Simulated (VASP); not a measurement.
Input for VASP

KPOINTS:
```
Automatic mesh
0
Gamma
5 5 5
0 0 0
```

### INCAR
```
SYSTEM = Mg2Ge
PREC = Accurate
ENCUT = 400
EDIFF = 1E-6
NELM = 100
ALGO = Normal
LREAL = .FALSE.
LASPH = .TRUE.
ISMEAR = 0
SIGMA = 0.05
GGA = PE
LMAXMIX = 4
LWAVE = .FALSE.
LCHARG = .FALSE.
ISIF = 2
NBANDS = 8
```

POSCAR:
```
Mg2Ge
1
    0.0000000000     3.2589000000     3.2589000000
    3.2589000000     0.0000000000     3.2589000000
    3.2589000000     3.2589000000     0.0000000000
Mg Ge
2 1
Direct
  0.2500000000   0.2500000000   0.2500000000
  0.7500000000   0.7500000000   0.7500000000
  0.0000000000   0.0000000000   0.0000000000
```

POTCAR, in this order: Mg Ge_d (PBE.64 set). Program: vasp_std.

Output of the run:

### standard output
```
 POSCAR found type information on POSCAR MgGe
 POSCAR found :  2 types and       3 ions
 Reading from existing POTCAR
 Reading from existing POTCAR
 LDA part: xc-table for (Slater+PW92), standard interpolation

 -----------------------------------------------------------------------------
|                                                                             |
|     EEEEEEE  RRRRRR   RRRRRR   OOOOOOO  RRRRRR      ###     ###     ###     |
|     E        R     R  R     R  O     O  R     R     ###     ###     ###     |
|     E        R     R  R     R  O     O  R     R     ###     ###     ###     |
|     EEEEE    RRRRRR   RRRRRR   O     O  RRRRRR       #       #       #      |
|     E        R   R    R   R    O     O  R   R                               |
|     E        R    R   R    R   O     O  R    R      ###     ###     ###     |
|     EEEEEEE  R     R  R     R  OOOOOOO  R     R     ###     ###     ###     |
|                                                                             |
|     The number of bands is not sufficient to hold all electrons. I am       |
|     sorry, but this calculation does not make sense. If you want to         |
|     calculate only selected states, you need to set either EFERMI or        |
|     EREF. EREF specifies around which energy states are supposed to be      |
|     calculated.                                                             |
|     I found NBANDS = 8, NELECT = 18.                                        |
|                                                                             |
|       ---->  I REFUSE TO CONTINUE WITH THIS SICK JOB ... BYE!!! <----       |
|                                                                             |
 -----------------------------------------------------------------------------
```

### Question
Read the log: what went wrong, and how is it fixed?

### Answer
The cause: NBANDS is too small to hold all electrons. VASP stops with an error: The number of bands is not sufficient to hold all electrons. I am sorry, but this calculation does not make sense. If you want to calculate only selected states, you need to set either EFERMI or EREF. EREF specifies around which energy states are supposed to be calculated. I found NBANDS = 8, NELECT = 18. ----> I REFUSE TO CONTINUE WITH THIS SICK JOB ... BYE!!! <---- To mend it, remove NBANDS.

The mended run (PBE GGA, plane waves, VASP's PBE PAW potentials (set 64)) converges, and its OSZICAR ends with
```
   1 F= -.82711793E+01 E0= -.82711793E+01  d E =-.107747E-10
```

The compound is Mg2Ge in the antifluorite structure. The cell was not relaxed at this level.
